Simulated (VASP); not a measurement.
# SnSbAsSe2 in VASP: further runs

The runs below take SnSbAsSe2 through single point, with HSE06.

All numbers are computed with VASP 6.6.1; they aren't measurements. Logs are shortened: lines on timing, memory, paths and dates and some standing lists are left out, and cuts for length are marked.

## (1) The cell of the first run

The cell holds a slab with vacuum, 5 atoms: a = 3.845 Å, b = 3.845 Å, c = 37.200 Å, α = 90.00°, β = 90.00°, γ = 120.00°.

## (2) Single point, HSE06

Contents of POSCAR:

```
SnSbAsSe2
1.0
    3.8452706922      0.0000000000      0.0000000000
   -1.9226353461      3.3301021039      0.0000000000
    0.0000000000      0.0000000000     37.2000000000
Sn Se As Sb
1 2 1 1
Direct
    0.0000000000      0.0000000000      0.4474333423
    0.3333333333      0.6666666667      0.4922997157
    0.6666666667      0.3333333333      0.4061767571
    0.6666666667      0.3333333333      0.5938232429
    0.0000000000      0.0000000000      0.5546422124
```

Contents of INCAR.step1:

```
SYSTEM = SnSbAsSe2
PREC = Accurate
ENCUT = 520
EDIFF = 1E-5
ISMEAR = -1
SIGMA = 0.03
LREAL = .FALSE.
LASPH = .TRUE.
NELM = 60
ALGO = Normal
ISIF = 2
LWAVE = .TRUE.
LDIPOL = .TRUE.
IDIPOL = 3
DIPOL = 0.5 0.5 0.499
GGA = PE
NBANDS = 26
LUSENCCL = .FALSE.
```

Contents of INCAR.step2:

```
SYSTEM = SnSbAsSe2
PREC = Accurate
ENCUT = 520
EDIFF = 1E-6
ISMEAR = -1
SIGMA = 0.03
LREAL = .FALSE.
LASPH = .TRUE.
NELM = 60
ALGO = Normal
ISIF = 2
LWAVE = .FALSE.
LCHARG = .TRUE.
LDIPOL = .TRUE.
IDIPOL = 3
DIPOL = 0.5 0.5 0.499
GGA = PE
LHFCALC = .TRUE.
HFSCREEN = 0.2079
PRECFOCK = Fast
LELF = .TRUE.
LVHAR = .TRUE.
LVACPOTAV = .TRUE.
ISTART = 1
NBANDS = 26
LUSENCCL = .FALSE.
```

Contents of KPOINTS:

```
Automatic mesh
0
G
  3 3 1
  0 0 0
```

Potentials or basis: VASP PAW PBE potentials, release 64 (Sn_d, Se, As, Sb).

Launch:

```sh
$ cat potpaw_PBE.64/Sn_d/POTCAR potpaw_PBE.64/Se/POTCAR potpaw_PBE.64/As/POTCAR potpaw_PBE.64/Sb/POTCAR > POTCAR
$ cp INCAR.step1 INCAR
$ mpirun -np 1 vasp_std > vasp.out
$ cp INCAR.step2 INCAR
$ mpirun -np 1 vasp_std > vasp.out
```

OUTCAR:

```text
SYSTEM = SnSbAsSe2
   PREC = Accurate
   ENCUT = 520
   EDIFF = 1E-6
   ISMEAR = -1
   LREAL = .FALSE.
   LASPH = .TRUE.
   NELM = 60
   ISIF = 2
   GGA = PE
   LHFCALC = .TRUE.
   HFSCREEN = 0.2079
   PRECFOCK = Fast
   ISTART = 1

 ion  position               nearest neighbor table
   1  0.000  0.000  0.447-   3 2.70   3 2.70   3 2.70   2 2.78   2 2.78   2 2.78
   2  0.333  0.667  0.492-   1 2.78   1 2.78   1 2.78   5 3.21   5 3.21   5 3.21
   3  0.667  0.333  0.406-   1 2.70   1 2.70   1 2.70
   4  0.667  0.333  0.594-   5 2.66   5 2.66   5 2.66
   5  0.000  0.000  0.555-   4 2.66   4 2.66   4 2.66   2 3.21   2 3.21   2 3.21

  LATTYP: Found a hexagonal cell.
 ALAT       =     3.8452706922
 C/A-ratio  =     9.6742213950

  Lattice vectors:

 A1 = (   3.8452706922,   0.0000000000,   0.0000000000)
 A2 = (  -1.9226353461,   3.3301021039,   0.0000000000)
 A3 = (   0.0000000000,   0.0000000000,  37.2000000000)

Analysis of symmetry for initial positions (statically):
=====================================================================
 Subroutine PRICEL returns:
 Original cell was already a primitive cell.

 Routine SETGRP: Setting up the symmetry group for a
 hexagonal supercell.

 Subroutine GETGRP returns: Found  6 space group operations
 (whereof  6 operations were pure point group operations)
 out of a pool of 24 trial point group operations.

The static configuration has the point symmetry C_3v.

Analysis of symmetry for dynamics (positions and initial velocities):
=====================================================================
 Subroutine PRICEL returns:
 Original cell was already a primitive cell.

 Routine SETGRP: Setting up the symmetry group for a
 hexagonal supercell.

 Subroutine GETGRP returns: Found  6 space group operations
 (whereof  6 operations were pure point group operations)
 out of a pool of 24 trial point group operations.

The dynamic configuration has the point symmetry C_3v.

 Subroutine INISYM returns: Found  6 space group operations
 (whereof  6 operations are pure point group operations),
 and found     1 'primitive' translations

----------------------------------------------------------------------------------------

                                     Primitive cell

  volume of cell :     476.3514

  direct lattice vectors                    reciprocal lattice vectors
     3.845270692  0.000000000  0.000000000     0.260059715  0.150145546 -0.000000000
    -1.922635346  3.330102104  0.000000000     0.000000000  0.300291093  0.000000000
     0.000000000  0.000000000 37.200000000     0.000000000 -0.000000000  0.026881720

  length of vectors
     3.845270692  3.845270692 37.200000000     0.300291093  0.300291093  0.026881720

  position of ions in fractional coordinates (direct lattice)
     0.000000000  0.000000000  0.447433342
     0.333333333  0.666666667  0.492299716
     0.666666667  0.333333333  0.406176757
     0.666666667  0.333333333  0.593823243
     0.000000000  0.000000000  0.554642212

  ion indices of the primitive-cell ions
   primitive index   ion index
                 1           1
                 2           2
                 3           3
                 4           4
                 5           5

----------------------------------------------------------------------------------------

 KPOINTS: Automatic mesh

Automatic generation of k-mesh.
 Grid dimensions read from file:
 generate k-points for:    3    3    1

 Generating k-lattice:

  Cartesian coordinates                     Fractional coordinates (reciprocal lattice)
     0.086686572  0.050048515 -0.000000000     0.333333333  0.000000000  0.000000000
     0.000000000  0.100097031  0.000000000     0.000000000  0.333333333  0.000000000
     0.000000000 -0.000000000  0.026881720     0.000000000  0.000000000  1.000000000

  Length of vectors
     0.100097031  0.100097031  0.026881720

  Shift w.r.t. Gamma in fractional coordinates (k-lattice)
     0.000000000  0.000000000  0.000000000

 Subroutine IBZKPT returns following result:
 ===========================================

 Found      3 irreducible k-points:

 Following reciprocal coordinates:
            Coordinates               Weight
  0.000000  0.000000  0.000000      1.000000
  0.333333  0.000000  0.000000      6.000000
  0.333333  0.333333  0.000000      2.000000
   k-points           NKPTS =      3   k-points in BZ     NKDIM =      9   number of bands    NBANDS=     26
   number of dos      NEDOS =    301   number of ions     NIONS =      5
   total plane-waves  NPLWV = 252000
   dimension x,y,z NGX =    30 NGY =   30 NGZ =  280
   dimension x,y,z NGXF=    60 NGYF=   60 NGZF=  560
   ions per type =               1   2   1   1
   NGX,Y,Z   is equivalent  to a cutoff of  12.97, 12.97, 12.51 a.u.
   NGXF,Y,Z  is equivalent  to a cutoff of  25.94, 25.94, 25.03 a.u.
 SYSTEM =  SnSbAsSe2
   PREC   = accura    normal or accurate (medium, high low for compatibility)
   ISTART =      1    job   : 0-new  1-cont  2-samecut
   ICHARG =      0    charge: 1-file 2-atom 10-const
   ISPIN  =      1    spin polarized calculation?
   LNONCOLLINEAR =      F non collinear calculations
   LSORBIT =      F    spin-orbit coupling
   LASPH  =      T    aspherical Exc in radial PAW
   ENCUT  =  520.0 eV  38.22 Ry    6.18 a.u.   7.15  7.15 69.17*2*pi/ulx,y,z
   NELM   =     60;   NELMIN=  2; NELMDL=  0     # of ELM steps
   EDIFF  = 0.1E-05   stopping-criterion for ELM
   LREAL  =      F    real-space projection
   EDIFFG = 0.1E-04   stopping-criterion for IOM
   NSW    =      0    number of steps for IOM
   IBRION =     -1    ionic relax: 0-MD 1-quasi-New 2-CG
   NFREE  =      0    steps in history (QN), initial steepest desc. (CG)
   ISIF   =      2    stress and relaxation
   ISYM   =      3    0-nonsym 1-usesym 2-fastsym
   POTIM  = 0.5000    time-step for ionic-motion
   TEBEG  =    0.0;   TEEND  =   0.0 temperature during run
   PSTRESS=    0.0 pullay stress
   NELECT =      36.0000    total number of electrons
   NUPDOWN=      -1.0000    fix difference up-down
   EMIN   =  10.00;   EMAX   =-10.00  energy-range for DOS
   EFERMI =   0.00;   METHOD = LEGACY
   ISMEAR =    -1;   SIGMA  =   0.03  broadening in eV -4-tet -1-fermi 0-gaus
   EFERMI_NEDOS =   21; number of points for ismear=-14 and -15
   IALGO  =     38    algorithm
   IMIX   =      1    mixing-type and parameters
     AMIX     =   0.40;   BMIX     =  1.00
     AMIX_MAG =   1.60;   BMIX_MAG =  1.00
  volume/ion in A,a.u.               =      95.27       642.92
  Fermi-wavevector in a.u.,A,eV,Ry     =   0.692149  1.307973  6.518154  0.479071
  Thomas-Fermi vector in A             =   1.774001
   LORBIT       =      0    0 simple, 1 ext, 2 COOP (PROOUT), +10 PAW based schemes
   GGA     = PE    functional components
   LHFCALC =     T    Hartree Fock is set to
   PRECFOCK=fast      Normal, Fast or Accurate (Low or Medium for compatibility)
   ENCUT4O =  -1.0   cutoff for four orbital integrals eV
   NKREDX  =     1    reduce k-point grid by
   NKREDY  =     1    reduce k-point grid by
   NKREDZ  =     1    reduce k-point grid by
   AEXX    =    0.2500 exact exchange contribution
   HFSCREEN=    0.2079 screening length (either q_TF or 0.3 A-1)
   HFSCREENC=   0.2079 screening length for correlation (either q_TF or 0.3 A-1)
   ENCUTFOCK=  -1.0 apply spherical cutoff to Coloumb kernel
   IVDW    =     0    specifies the selected vdW correction
   LEPSILON=     F    determine dielectric tensor
   LRPA    =     F    only Hartree local field effects (RPA)
 non-spin polarized calculation
  energy-cutoff  :      520.00
  volume of cell :      476.35
 maximum number of plane-waves:     12921
 NGX is ok and might be reduce to    30
  NGX = 16; NGY = 16; NGZ =160

 number of electron      35.9999996 magnetization

 dipolmoment           0.000000      0.000000     -0.002679 electrons x Angstroem

 Free energy of the ion-electron system (eV)
  ---------------------------------------------------
  ext. energy  EPLUGINS =         0.00000000
  ---------------------------------------------------
  free energy    TOTEN  =       -24.53291166 eV

  energy without entropy =      -24.53291128  energy(sigma->0) =      -24.53291147

 E-fermi :  -2.3780     XC(G=0):  -2.4571

 val. band max:       -2.7730495246   @ k =   0.0000   0.0000   0.0000
 cond. band min:      -1.9292466491   @ k =   0.3333   0.0000   0.0000
 fundamental gap:      0.8438028755
 Fermi energy:        -2.3780163127

 k-point     1 :       0.0000    0.0000    0.0000
  band No.  band energies     occupation
      1     -26.8851      2.00000
      2     -26.8851      2.00000
      3     -26.8451      2.00000
      4     -26.8301      2.00000
      5     -26.8301      2.00000
      6     -18.6665      2.00000
[... 18 lines left out ...]
     25       1.6384      0.00000
     26       2.3743      0.00000

 k-point     2 :       0.3333    0.0000    0.0000
  band No.  band energies     occupation
      1     -26.9253      2.00000
      2     -26.8723      2.00000
      3     -26.8455      2.00000
      4     -26.8199      2.00000
      5     -26.8137      2.00000
      6     -17.6474      2.00000
[... 18 lines left out ...]
     25       3.2074      0.00000
     26       3.2649      0.00000

 k-point     3 :       0.3333    0.3333    0.0000
  band No.  band energies     occupation
      1     -26.9106      2.00000
      2     -26.9023      2.00000
      3     -26.8246      2.00000
      4     -26.8240      2.00000
      5     -26.8164      2.00000
      6     -16.7265      2.00000
[... 18 lines left out ...]
     25       3.9248      0.00000
     26       5.3741      0.00000

------------------------ aborting loop because EDIFF is reached ----------------------------------------

  FORCE on cell =-STRESS in cart. coord.  units (eV):
  Direction    XX          YY          ZZ          XY          YZ          ZX
  --------------------------------------------------------------------------------------
  -------------------------------------------------------------------------------------
  Total        3.3554132      3.3554132     -1.0082889      0.0000000     -0.0000000      0.0000000
  in kB       11.2857177     11.2857177     -3.3913153      0.0000000     -0.0000000      0.0000000
  external PRESSURE =       6.3933734 kB  Pullay stress =       0.0000000 kB

 VOLUME and BASIS-vectors are now :
 -----------------------------------------------------------------------------
  energy-cutoff  :      520.00
  volume of cell :      476.35
      direct lattice vectors                 reciprocal lattice vectors
     3.845270692  0.000000000  0.000000000     0.260059715  0.150145546 -0.000000000
    -1.922635346  3.330102104  0.000000000     0.000000000  0.300291093  0.000000000
     0.000000000  0.000000000 37.200000000     0.000000000 -0.000000000  0.026881720

 POSITION                                       TOTAL-FORCE (eV/Angst)
 -----------------------------------------------------------------------------------
      0.00000      0.00000     16.64452         0.000000     -0.000000      0.060927
     -0.00000      2.22007     18.31355        -0.000000      0.000000     -0.358160
      1.92264      1.11003     15.10978        -0.000000      0.000000      0.212391
      1.92264      1.11003     22.09022        -0.000000      0.000000     -0.276838
      0.00000      0.00000     20.63269        -0.000000      0.000000      0.361681
 -----------------------------------------------------------------------------------
    total drift:                               -0.000002      0.000001      0.000353

  FREE ENERGIE OF THE ION-ELECTRON SYSTEM (eV)
  ---------------------------------------------------
  free  energy   TOTEN  =       -24.5329116617 eV

  energy  without entropy=      -24.5329112776  energy(sigma->0) =      -24.53291147

 vacuum level on the upper side and lower side of the slab         2.813         2.831
```

Run time: 2.1 min. Hardware: 1 × NVIDIA H100 80GB with 1 thread of AMD EPYC 7R13 (Zen 3), shared host; peak memory 1.5 GiB.

Results:

* Free energy: -24.5329 eV
* Largest force: 0.362 eV/Å
* Band gap on the k mesh: 0.84 eV (least direct gap 1.20 eV)

Forces on the atoms (eV/Å):
```
Sn   0.000  0.000  0.061
Se   0.000  0.000 -0.358
Se   0.000  0.000  0.212
As   0.000  0.000 -0.277
Sb   0.000  0.000  0.362
```

Caveat: the k points lie up to 0.63 Å⁻¹ apart; the PAW data sets were made with another functional, which shifts forces and pressure a little; spin-orbit coupling is left out, which moves the levels of the heavy elements.

## (3) Single point, HSE06

POSCAR is that of step 2.

Contents of INCAR.step1:

```
SYSTEM = SnSbAsSe2
  PREC = Accurate
  ENCUT = 520
  EDIFF = 1E-5
  ISMEAR = 0
  SIGMA = 0.01
  LREAL = .FALSE.
  LASPH = .TRUE.
  NELM = 80
  ALGO = Normal
  ISIF = 2
  LWAVE = .TRUE.
  LCHARG = .FALSE.
  LDIPOL = .TRUE.
  IDIPOL = 3
  DIPOL = 0.5 0.5 0.499
  NBANDS = 26
  GGA = PE
  LUSENCCL = .FALSE.
```

Contents of INCAR.step2:

```
SYSTEM = SnSbAsSe2
  PREC = Accurate
  ENCUT = 520
  EDIFF = 1E-6
  ISMEAR = 0
  SIGMA = 0.01
  LREAL = .FALSE.
  LASPH = .TRUE.
  NELM = 80
  ALGO = Normal
  ISIF = 2
  LWAVE = .FALSE.
  LCHARG = .FALSE.
  LDIPOL = .TRUE.
  IDIPOL = 3
  DIPOL = 0.5 0.5 0.499
  GGA = PE
  LHFCALC = .TRUE.
  HFSCREEN = 0.2079
  PRECFOCK = Fast
  NBANDS = 26
  ISTART = 1
  LUSENCCL = .FALSE.
```

KPOINTS is that of step 2.

Potentials or basis: VASP PAW PBE potentials, release 64 (Sn_d, Se, As, Sb).

Launch:

```sh
$ cat potpaw_PBE.64/Sn_d/POTCAR potpaw_PBE.64/Se/POTCAR potpaw_PBE.64/As/POTCAR potpaw_PBE.64/Sb/POTCAR > POTCAR
$ cp INCAR.step1 INCAR
$ mpirun -np 1 vasp_std > vasp.out
$ cp INCAR.step2 INCAR
$ mpirun -np 1 vasp_std > vasp.out
```

It took 1.8 min on 1 × NVIDIA H100 80GB with 1 thread of AMD EPYC 7R13 (Zen 3), shared host; peak memory 1.5 GiB.

Results (log left out):

* Free energy: -24.5329 eV
* Largest force: 0.362 eV/Å
* Band gap on the k mesh: 0.84 eV (least direct gap 1.20 eV)

Forces on the atoms (eV/Å):
```
Sn   0.000  0.000  0.061
Se   0.000  0.000 -0.358
Se   0.000  0.000  0.212
As   0.000  0.000 -0.277
Sb   0.000  0.000  0.362
```

Levels at points of the mesh, in eV from the valence-band top:
```tsv
k point	band 14	band 15	band 16	band 17	band 18	band 19	band 20	band 21	band 22	band 23
(0.00, 0.00, 0.00)	-1.34	-1.34	-0.25	-0.25	0.00	1.80	2.53	3.81	3.85	3.85
```

Caveat: the k points lie up to 0.63 Å⁻¹ apart; the PAW data sets were made with another functional, which shifts forces and pressure a little; spin-orbit coupling is left out, which moves the levels of the heavy elements.
